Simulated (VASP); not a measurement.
OSZICAR of a VASP run on HfS$_{2}$ (1T layered):

OSZICAR:
```
       N       E                     dE             d eps       ncg     rms          rms(c)
DAV:   1     0.817878725802E+02    0.81788E+02   -0.96888E+03  1524   0.106E+03
DAV:   2    -0.200976995409E+02   -0.10189E+03   -0.99537E+02  1962   0.236E+02
DAV:   3    -0.245579051724E+02   -0.44602E+01   -0.44522E+01  2081   0.466E+01
DAV:   4    -0.246081740920E+02   -0.50269E-01   -0.50258E-01  1983   0.579E+00
DAV:   5    -0.246093456708E+02   -0.11716E-02   -0.11715E-02  2131   0.786E-01    0.511E+01
RMM:   6    -0.229036067642E+02    0.17057E+01   -0.38436E+00  1511   0.977E+00    0.351E+01
RMM:   7    -0.231227532850E+02   -0.21915E+00   -0.47172E+00  1548   0.113E+01    0.621E+00
RMM:   8    -0.228738061586E+02    0.24895E+00   -0.10316E+00  1501   0.604E+00    0.848E-01
RMM:   9    -0.228582072019E+02    0.15599E-01   -0.55003E-02  1505   0.174E+00    0.764E-01
RMM:  10    -0.228585315480E+02   -0.32435E-03   -0.16064E-02  1562   0.716E-01    0.267E-01
RMM:  11    -0.228586272594E+02   -0.95711E-04   -0.43854E-03  1566   0.381E-01    0.279E-01
RMM:  12    -0.228585130513E+02    0.11421E-03   -0.92760E-04  1571   0.171E-01    0.334E-02
RMM:  13    -0.228585257184E+02   -0.12667E-04   -0.15477E-04  1484   0.693E-02    0.125E-02
RMM:  14    -0.228585276552E+02   -0.19368E-05   -0.37731E-05  1199   0.327E-02
   1 F= -.23883743E+02 E0= -.23883743E+02  d E =-.238837E+02
       N       E                     dE             d eps       ncg     rms          rms(c)
DAV:   1    -0.228596240626E+02   -0.10983E-02   -0.14200E-01  2046   0.190E+00    0.508E-01
RMM:   2    -0.228599011384E+02   -0.27708E-03   -0.40894E-03  1502   0.404E-01    0.265E-01
RMM:   3    -0.228599458475E+02   -0.44709E-04   -0.65988E-04  1400   0.172E-01    0.494E-02
RMM:   4    -0.228599527142E+02   -0.68667E-05   -0.10768E-04  1350   0.721E-02    0.305E-02
RMM:   5    -0.228599548864E+02   -0.21722E-05   -0.25790E-05  1045   0.343E-02
   2 F= -.23885424E+02 E0= -.23885424E+02  d E =-.168055E-02
       N       E                     dE             d eps       ncg     rms          rms(c)
DAV:   1    -0.228597170710E+02    0.23564E-03   -0.77216E-02  1619   0.141E+00    0.364E-01
RMM:   2    -0.228599218664E+02   -0.20480E-03   -0.27808E-03  1499   0.349E-01    0.202E-01
RMM:   3    -0.228599557715E+02   -0.33905E-04   -0.45516E-04  1379   0.149E-01    0.591E-02
RMM:   4    -0.228599591776E+02   -0.34061E-05   -0.69034E-05  1313   0.587E-02
   3 F= -.23885614E+02 E0= -.23885614E+02  d E =-.187052E-02
```

Which electronic solver shows in the log?

It is blocked Davidson (ALGO = Normal, or the opening steps of other solvers) and then RMM-DIIS (ALGO = Fast or VeryFast). The INCAR had ALGO = Fast.

Can the final energy be trusted as converged?

The run converged. It stopped with EDIFF = 1E-5, NELM = 100, NSW = 20 and EDIFFG = -0.03 after 3 ionic steps (PBE GGA with D3 dispersion (Becke-Johnson damping), plane waves, VASP's PBE PAW potentials (set 64)).

The compound is HfS2 in the 1T layered structure. This run relaxes the ions in a fixed cell. Symmetry was kept, so distortions that lower it aren't found.
